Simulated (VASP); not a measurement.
Here is the system:

```xyz
2
Lattice="0.0000 3.1503 3.1503 3.1503 0.0000 3.1503 3.1503 3.1503 0.0000" Properties=species:S:1:pos:R:3 pbc="T T T"
Sr     0.0000     0.0000     0.0000
Se     3.1503     3.1503     3.1503
```

Calculation: PBE GGA, VASP's PBE PAW potentials (set 64) (plane waves; VASP 6.6.1). Run with 480 eV cut-off, 8×8×8 Γ-centred mesh, Gaussian smearing of 0.050 eV, potentials Sr_sv Se.

Estimate the energy per atom (σ→0), band gap (on the k-mesh) with the smallest direct gap where there is one.

```
Item                                         Result
-----------------------------------  --------------
band gap (on the k-mesh)                    2.23 eV
smallest direct gap (on the k-mesh)         2.80 eV
energy per atom (σ→0)                -4.636 eV/atom
```

The absolute energy has meaning only against runs of the same code, potentials and settings.

The compound is SrSe in the rock salt structure. It was relaxed first.
